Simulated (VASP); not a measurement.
# MgBe: single point with PBE

Crystal: MgBe.

```
CELL_PARAMETERS angstrom
2.39955 0.00000 0.00000
-1.19977 2.07807 0.00000
0.00000 0.00000 4.90091
ATOMIC_POSITIONS crystal
Mg 0.00000 0.00000 0.04335
Be 0.00000 0.00000 0.59051
```

The cell was built by a generator and needn't be a form met in nature.

| Quantity | Value |
| --- | --- |
| Program | VASP 6.6.1 |
| Task | single point |
| Functional | PBE |
| Potentials or basis | VASP PAW PBE potentials, release 64 (Mg, Be) |
| Cutoff | 520 eV |
| k mesh | 13 × 13 × 6 |
| Occupations | fermi-dirac, width 0.05 eV |
| Spin | no spin polarisation |
| Further INCAR settings | ALGO = Normal; EDIFF = 1e-07; NBANDS = 9 |

```yaml
Pressure: 33.7 GPa
Largest_force: 1.735 eV/Å
Band_gap_on_the_k_mesh: none (metal or under the smearing width)
```

Forces on the atoms (eV/Å):
```
Mg   0.000  0.000  1.735
Be   0.000  0.000 -1.735
```

Stress tensor (GPa, compression positive):
```
39.11  0.00  0.00
 0.00 39.11  0.00
 0.00  0.00 22.93
```

Levels at points of the mesh, in eV from the Fermi level:
```
           k point  band 1  band 2  band 3  band 4  band 5  band 6
(0.00, 0.00, 0.00)   -9.70   -4.45   -3.50   10.59   13.21   15.12
(0.00, 0.00, 0.50)   -8.77   -7.63    1.51    4.11   15.10   15.10
```

It took 14 s on 1 thread of Intel(R) Xeon(R) Platinum 8259CL CPU @ 2.50GHz (Skylake/Cascade Lake), on a shared host, peak memory 0.14 GiB.

Caveat: the pressure on the cell as given is tens of GPa; forces of over 1 eV/Å show positions far from the minimum, so gaps and moduli don't describe the material at rest.
